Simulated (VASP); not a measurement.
Wanted: the native input for a VASP 6.6.1 run.

```yaml
Task: relaxation of cell and atoms
Functional: PBE
Potentials_or_basis: VASP PAW PBE potentials, release 64 (Ge_d, P)
Cutoff: 520 eV
k_mesh: 8 × 8 × 6
Occupations: gaussian, width 0.1 eV
Spin: no spin polarisation
Further_INCAR_settings: ALGO = Normal; EDIFF = 1e-06; IBRION = 2; EDIFFG = -0.01; NSW = 90; ISIF = 3
```

The structure of Ge3P4 lies in POSCAR:

```
Ge3P4
1.0
    5.6187293900     -1.9200000000      0.0000000000
    5.6187293900      1.9200000000      0.0000000000
   -1.6179401700      0.0000000000      6.0605773300
Ge P
3 4
Direct
    0.0000000000      0.0000000000      0.0000000000
    0.6804396400      0.6804396400      0.6459393100
    0.3195603600      0.3195603600      0.3540606900
    0.6572628600      0.6572628600      0.0045653900
    0.3427371400      0.3427371400      0.9954346100
    0.1068097200      0.1068097200      0.4171862300
    0.8931902800      0.8931902800      0.5828137700
```

The cell was built by a generator and needn't be a form met in nature.

These files were run (other wordings do the same):

INCAR

```
SYSTEM = Ge3P4
PREC = Accurate
ENCUT = 520
EDIFF = 1E-6
ISMEAR = 0
SIGMA = 0.1
LREAL = .FALSE.
LASPH = .TRUE.
NELM = 120
ALGO = Normal
ISIF = 3
LWAVE = .FALSE.
LCHARG = .FALSE.
GGA = PE
IBRION = 2
NSW = 90
EDIFFG = -0.01
KPAR = 4
```

KPOINTS

```
Automatic mesh
0
G
  8 8 6
  0 0 0
```

Potentials or basis: VASP PAW PBE potentials, release 64 (Ge_d, P).

Launch:

```bash
$ cat potpaw_PBE.64/Ge_d/POTCAR potpaw_PBE.64/P/POTCAR > POTCAR
$ mpirun -np 4 vasp_std > vasp.out
```

Results of the run:

* Relaxed volume: 19.17 Å³/atom
* Relaxed cell: a = 5.908 Å, b = 5.908 Å, c = 6.518 Å, α = 101.72°, β = 101.72°, γ = 37.13°
* Space group after relaxing (to 0.05 Å): C2/m (No. 12)
* Energy gained by relaxing: 23.8 meV/atom
* Ionic steps: 24
* Pressure after relaxing: 0.0 GPa
* Largest force after relaxing: 0.006 eV/Å
* Band gap on the k mesh: none (metal or under the smearing width)

Run time: 18 min on 4 MPI ranks on Intel(R) Xeon(R) 6975P-C (Granite Rapids), on a shared host, peak memory 0.63 GiB a rank.
